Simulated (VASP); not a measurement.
# Na2IF (R-3m) in VASP: notebook

Aim: see how the results for Na2IF move with the level of theory and the settings. Levels: LDA, PBE. Tasks: single point.

All numbers are computed with VASP 6.6.1; they aren't measurements. Logs are shortened: lines on timing, memory, paths and dates and some standing lists are left out, and cuts for length are marked.

## Step 1: The cell of the first run

It takes space group R-3m (No. 166, trigonal). Conventional cell: a = 3.997 Å, b = 3.997 Å, c = 19.238 Å, α = 90.00°, β = 90.00°, γ = 120.00°. Within 3.4 Å of F (site symmetry -3m) lie 6 Na at 2.58 Å. Within 4.1 Å of I (site symmetry -3m) lie 6 Na at 3.08 Å and 6 F at 3.95 Å and 6 I at 4.00 Å. Within 3.4 Å of Na (site symmetry 3m) lie 3 F at 2.58 Å and 3 I at 3.08 Å and 3 Na at 3.28 Å.

## Step 2: Single point, LDA

INCAR reads:

```
PREC = Accurate
ENCUT = 600
EDIFF = 1E-6
ISMEAR = 0
SIGMA = 0.01
LREAL = False
LASPH = True
NELM = 120
ALGO = Normal
ISIF = 2
LWAVE = False
LCHARG = False
GGA = CA
NBANDS = 22
GGA_COMPAT = False
```

KPOINTS reads:

```
Automatic mesh
0
Gamma
  4 4 4
```

POSCAR reads:

```
Na2IF
1.0
    1.9984997435      1.1538343649      6.4127893046
   -1.9984997435      1.1538343649      6.4127893046
    0.0000000000     -2.3076687297      6.4127893046
F I Na
1 1 2
Direct
    1.0000000000      0.0000000000      0.0000000000
    0.5000000000      0.5000000000      0.5000000000
    0.2727987692      0.2727987692      0.2727987692
    0.7272012308      0.7272012308      0.7272012308
```

Potentials or basis: VASP PAW LDA potentials, release 64 (F, I, Na_pv).

The run is started by

```
$ cat potpaw_LDA.64/F/POTCAR potpaw_LDA.64/I/POTCAR potpaw_LDA.64/Na_pv/POTCAR > POTCAR
$ mpirun -np 1 vasp_std > vasp.out
```

OUTCAR:

```text
PREC = Accurate
   ENCUT = 600
   EDIFF = 1E-6
   ISMEAR = 0
   LREAL = False
   LASPH = True
   NELM = 120
   ISIF = 2
   GGA = CA

 ion  position               nearest neighbor table
   1  0.000  0.000  0.000-
   2  0.500  0.500  0.500-   3 3.08   4 3.08   3 3.08   3 3.08   4 3.08   4 3.08
   3  0.273  0.273  0.273-   2 3.08   2 3.08   2 3.08
   4  0.727  0.727  0.727-   2 3.08   2 3.08   2 3.08

  LATTYP: Found a trigonal (rhomboedric) cell.
 ALAT       =     6.8153651136
 COS(alpha) =     0.8280271314

  Lattice vectors:

 A1 = (   1.9984997435,   1.1538343649,   6.4127893046)
 A2 = (  -1.9984997435,   1.1538343649,   6.4127893046)
 A3 = (   0.0000000000,  -2.3076687297,   6.4127893046)

Analysis of symmetry for initial positions (statically):
=====================================================================
 Subroutine PRICEL returns:
 Original cell was already a primitive cell.

 Routine SETGRP: Setting up the symmetry group for a
 trigonal (rhombohedral) supercell.

 Subroutine GETGRP returns: Found 12 space group operations
 (whereof 12 operations were pure point group operations)
 out of a pool of 12 trial point group operations.

The static configuration has the point symmetry D_3d.

Analysis of symmetry for dynamics (positions and initial velocities):
=====================================================================
 Subroutine PRICEL returns:
 Original cell was already a primitive cell.

 Routine SETGRP: Setting up the symmetry group for a
 trigonal (rhombohedral) supercell.

 Subroutine GETGRP returns: Found 12 space group operations
 (whereof 12 operations were pure point group operations)
 out of a pool of 12 trial point group operations.

The dynamic configuration has the point symmetry D_3d.

 Subroutine INISYM returns: Found 12 space group operations
 (whereof 12 operations are pure point group operations),
 and found     1 'primitive' translations

----------------------------------------------------------------------------------------

                                     Primitive cell

  volume of cell :      88.7250

  direct lattice vectors                    reciprocal lattice vectors
     1.998499744  1.153834365  6.412789305     0.250187673  0.144445920  0.051979461
    -1.998499744  1.153834365  6.412789305    -0.250187673  0.144445920  0.051979461
     0.000000000 -2.307668730  6.412789305     0.000000000 -0.288891841  0.051979461

  length of vectors
     6.815365114  6.815365114  6.815365114     0.293530850  0.293530850  0.293530850

  position of ions in fractional coordinates (direct lattice)
     0.000000000  0.000000000  0.000000000
     0.500000000  0.500000000  0.500000000
     0.272798769  0.272798769  0.272798769
     0.727201231  0.727201231  0.727201231

  ion indices of the primitive-cell ions
   primitive index   ion index
                 1           1
                 2           2
                 3           3
                 4           4

----------------------------------------------------------------------------------------

 KPOINTS: Automatic mesh

Automatic generation of k-mesh.
 Grid dimensions read from file:
 generate k-points for:    4    4    4

 Generating k-lattice:

  Cartesian coordinates                     Fractional coordinates (reciprocal lattice)
     0.062546918  0.036111480  0.012994865     0.250000000  0.000000000  0.000000000
    -0.062546918  0.036111480  0.012994865     0.000000000  0.250000000  0.000000000
     0.000000000 -0.072222960  0.012994865     0.000000000  0.000000000  0.250000000

  Length of vectors
     0.073382713  0.073382713  0.073382713

  Shift w.r.t. Gamma in fractional coordinates (k-lattice)
     0.000000000  0.000000000  0.000000000

 Subroutine IBZKPT returns following result:
 ===========================================

 Found     13 irreducible k-points:

 Following reciprocal coordinates:
            Coordinates               Weight
  0.000000  0.000000  0.000000      1.000000
  0.250000  0.000000 -0.000000      6.000000
  0.500000  0.000000 -0.000000      3.000000
  0.250000  0.250000 -0.000000      6.000000
  0.500000  0.250000 -0.000000     12.000000
 -0.250000  0.250000  0.000000      6.000000
  0.500000  0.500000 -0.000000      3.000000
  0.250000  0.250000  0.250000      2.000000
  0.500000  0.250000  0.250000      6.000000
 -0.250000  0.250000  0.250000      6.000000
  0.500000  0.500000  0.250000      6.000000
 -0.250000  0.500000  0.250000      6.000000
  0.500000  0.500000  0.500000      1.000000
   k-points           NKPTS =     13   k-points in BZ     NKDIM =     13   number of bands    NBANDS=     22
   number of dos      NEDOS =    301   number of ions     NIONS =      4
   total plane-waves  NPLWV = 157464
   dimension x,y,z NGX =    54 NGY =   54 NGZ =   54
   dimension x,y,z NGXF=   108 NGYF=  108 NGZF=  108
   ions per type =               1   1   2
   NGX,Y,Z   is equivalent  to a cutoff of  13.17, 13.17, 13.17 a.u.
   NGXF,Y,Z  is equivalent  to a cutoff of  26.34, 26.34, 26.34 a.u.
 SYSTEM =  unknown system
   PREC   = accura    normal or accurate (medium, high low for compatibility)
   ISTART =      0    job   : 0-new  1-cont  2-samecut
   ICHARG =      2    charge: 1-file 2-atom 10-const
   ISPIN  =      1    spin polarized calculation?
   LNONCOLLINEAR =      F non collinear calculations
   LSORBIT =      F    spin-orbit coupling
   LASPH  =      T    aspherical Exc in radial PAW
   ENCUT  =  600.0 eV  44.10 Ry    6.64 a.u.  13.61 13.61 13.61*2*pi/ulx,y,z
   NELM   =    120;   NELMIN=  2; NELMDL= -5     # of ELM steps
   EDIFF  = 0.1E-05   stopping-criterion for ELM
   LREAL  =      F    real-space projection
   EDIFFG = 0.1E-04   stopping-criterion for IOM
   NSW    =      0    number of steps for IOM
   IBRION =     -1    ionic relax: 0-MD 1-quasi-New 2-CG
   NFREE  =      0    steps in history (QN), initial steepest desc. (CG)
   ISIF   =      2    stress and relaxation
   ISYM   =      2    0-nonsym 1-usesym 2-fastsym
   POTIM  = 0.5000    time-step for ionic-motion
   TEBEG  =    0.0;   TEEND  =   0.0 temperature during run
   PSTRESS=    0.0 pullay stress
   NELECT =      28.0000    total number of electrons
   NUPDOWN=      -1.0000    fix difference up-down
   EMIN   =  10.00;   EMAX   =-10.00  energy-range for DOS
   EFERMI =   0.00;   METHOD = LEGACY
   ISMEAR =     0;   SIGMA  =   0.01  broadening in eV -4-tet -1-fermi 0-gaus
   EFERMI_NEDOS =   21; number of points for ismear=-14 and -15
   IALGO  =     38    algorithm
   IMIX   =      4    mixing-type and parameters
     AMIX     =   0.40;   BMIX     =  1.00
     AMIX_MAG =   1.60;   BMIX_MAG =  1.00
  volume/ion in A,a.u.               =      22.18       149.69
  Fermi-wavevector in a.u.,A,eV,Ry     =   1.114583  2.106256 16.902440  1.242294
  Thomas-Fermi vector in A             =   2.251179
   LORBIT       =      0    0 simple, 1 ext, 2 COOP (PROOUT), +10 PAW based schemes
   GGA     = CA    functional components
   LHFCALC =     F    Hartree Fock is set to
   AEXX    =    0.0000 exact exchange contribution
   IVDW    =     0    specifies the selected vdW correction
   LEPSILON=     F    determine dielectric tensor
   LRPA    =     F    only Hartree local field effects (RPA)
 non-spin polarized calculation
 Gauss-broadening in eV      SIGMA  =   0.01
  energy-cutoff  :      600.00
  volume of cell :       88.72
 maximum number of plane-waves:      2978
   NGX = 27   NGY = 27   NGZ = 27

 number of electron      28.0000003 magnetization

 Free energy of the ion-electron system (eV)
  ---------------------------------------------------
  ext. energy  EPLUGINS =         0.00000000
  ---------------------------------------------------
  free energy    TOTEN  =       -14.47303710 eV

  energy without entropy =      -14.47303710  energy(sigma->0) =      -14.47303710

 E-fermi :   1.8882     XC(G=0):  -8.8058

 val. band max:        1.7658851989   @ k =   0.0000   0.0000   0.0000
 cond. band min:       3.3621630253   @ k =   0.0000   0.0000   0.0000
 fundamental gap:      1.5962778265
 Fermi energy:         1.8882007568

 k-point     1 :       0.0000    0.0000    0.0000
  band No.  band energies     occupation
      1     -21.5674      2.00000
      2     -21.4930      2.00000
      3     -21.4883      2.00000
      4     -21.4883      2.00000
      5     -21.4724      2.00000
      6     -21.4724      2.00000
[... 14 lines left out ...]
     21      11.1766      0.00000
     22      11.7147      0.00000

 k-point     2 :       0.2500    0.0000   -0.0000
  band No.  band energies     occupation
      1     -21.5623      2.00000
      2     -21.5132      2.00000
      3     -21.4930      2.00000
      4     -21.4895      2.00000
      5     -21.4794      2.00000
      6     -21.4717      2.00000
[... 14 lines left out ...]
     21      11.8570      0.00000
     22      11.9064      0.00000

 k-point     3 :       0.5000    0.0000   -0.0000
  band No.  band energies     occupation
      1     -21.5600      2.00000
      2     -21.5314      2.00000
      3     -21.4971      2.00000
      4     -21.4935      2.00000
      5     -21.4820      2.00000
      6     -21.4716      2.00000
[... 14 lines left out ...]
     21      11.1822      0.00000
     22      13.0832      0.00000
[... 201 lines left out ...]
 k-point    12 :      -0.2500    0.5000    0.2500
  band No.  band energies     occupation
      1     -21.5564      2.00000
      2     -21.5238      2.00000
      3     -21.5200      2.00000
      4     -21.4815      2.00000
      5     -21.4791      2.00000
      6     -21.4748      2.00000
[... 14 lines left out ...]
     21      11.2092      0.00000
     22      11.5003      0.00000

 k-point    13 :       0.5000    0.5000    0.5000
  band No.  band energies     occupation
      1     -21.5636      2.00000
      2     -21.4971      2.00000
      3     -21.4884      2.00000
      4     -21.4884      2.00000
      5     -21.4723      2.00000
      6     -21.4723      2.00000
[... 14 lines left out ...]
     21      12.0776      0.00000
     22      12.0776      0.00000

------------------------ aborting loop because EDIFF is reached ----------------------------------------

  FORCE on cell =-STRESS in cart. coord.  units (eV):
  Direction    XX          YY          ZZ          XY          YZ          ZX
  --------------------------------------------------------------------------------------
  -------------------------------------------------------------------------------------
  Total       -1.2158758     -1.2158758     -1.0570518      0.0000000     -0.0000000      0.0000000
  in kB      -21.9560390    -21.9560390    -19.0880279      0.0000000     -0.0000000      0.0000000
  external PRESSURE =     -21.0000353 kB  Pullay stress =       0.0000000 kB

 VOLUME and BASIS-vectors are now :
 -----------------------------------------------------------------------------
  energy-cutoff  :      600.00
  volume of cell :       88.72
      direct lattice vectors                 reciprocal lattice vectors
     1.998499744  1.153834365  6.412789305     0.250187673  0.144445920  0.051979461
    -1.998499744  1.153834365  6.412789305    -0.250187673  0.144445920  0.051979461
     0.000000000 -2.307668730  6.412789305     0.000000000 -0.288891841  0.051979461

 POSITION                                       TOTAL-FORCE (eV/Angst)
 -----------------------------------------------------------------------------------
      0.00000      0.00000      0.00000         0.000000      0.000000      0.000000
      0.00000      0.00000      9.61918        -0.000000      0.000000     -0.000000
      0.00000      0.00000      5.24820         0.000000     -0.000000     -0.040253
      0.00000      0.00000     13.99016         0.000000      0.000000      0.040253
 -----------------------------------------------------------------------------------
    total drift:                               -0.000000     -0.000000      0.000000

  FREE ENERGIE OF THE ION-ELECTRON SYSTEM (eV)
  ---------------------------------------------------
  free  energy   TOTEN  =       -14.4730371043 eV

  energy  without entropy=      -14.4730371043  energy(sigma->0) =      -14.47303710
```

Wall time 99 s (1 thread of Intel Xeon 8481C, shared host); peak memory 0.3 GiB.

What came out:

```
Free energy            : -14.4730 eV
Pressure               : -2.1 GPa
Largest force          : 0.040 eV/Å
Band gap on the k mesh : 1.60 eV
```

Forces in eV/Å, atoms in the order of the input:
```
F    0.000  0.000  0.000
I    0.000  0.000  0.000
Na   0.000  0.000 -0.040
Na   0.000  0.000  0.040
```

Stress tensor (GPa, compression positive):
```
-2.20  0.00  0.00
 0.00 -2.20  0.00
 0.00  0.00 -1.91
```

Caveat: the k points lie up to 0.46 Å⁻¹ apart; spin-orbit coupling is left out, which moves the levels of the heavy elements.

## Step 3: Single point, PBE

INCAR reads:

```
ALGO = Normal
EDIFF = 1E-6
ENCUT = 600
GGA = PE
GGA_COMPAT = F
ISIF = 2
ISMEAR = 0
LASPH = T
LCHARG = F
LREAL = F
LWAVE = F
NBANDS = 22
NELM = 120
PREC = Accurate
SIGMA = 0.01
```

KPOINTS reads:

```
k-points
0
Gamma
  6 6 6
```

POSCAR is that of step 2.

Potentials or basis: VASP PAW PBE potentials, release 64 (F, I, Na_pv).

The run is started by

```
$ cat potpaw_PBE.64/F/POTCAR potpaw_PBE.64/I/POTCAR potpaw_PBE.64/Na_pv/POTCAR > POTCAR
$ mpirun -np 1 vasp_std > vasp.out
```

Wall time 4 min (1 thread of Intel Xeon (Emerald Rapids), shared host); peak memory 0.41 GiB.

Results (log left out):

| Quantity | Value |
| --- | --- |
| Free energy | -13.1912 eV |
| Pressure | 1.0 GPa |
| Largest force | 0.023 eV/Å |
| Band gap on the k mesh | 1.94 eV |

Forces on the atoms (eV/Å):
```
F    0.000  0.000  0.000
I    0.000  0.000  0.000
Na   0.000  0.000 -0.023
Na   0.000  0.000  0.023
```

Stress tensor (GPa, compression positive):
```
0.86 0.00 0.00
0.00 0.86 0.00
0.00 0.00 1.19
```

Levels at points of the mesh, in eV from the valence-band top:
```
           k point  band 12  band 13  band 14  band 15  band 16  band 17
(0.00, 0.00, 0.00)    -2.05     0.00     0.00     1.94     5.72     8.49
(0.50, 0.00, 0.00)    -3.18    -1.90    -0.78     4.62     5.60     5.91
(0.50, 0.50, 0.00)    -2.81    -1.69    -0.76     4.20     5.35     5.94
(0.50, 0.50, 0.50)    -2.88    -0.01    -0.01     3.67     5.14     6.22
```

Caveat: spin-orbit coupling is left out, which moves the levels of the heavy elements.
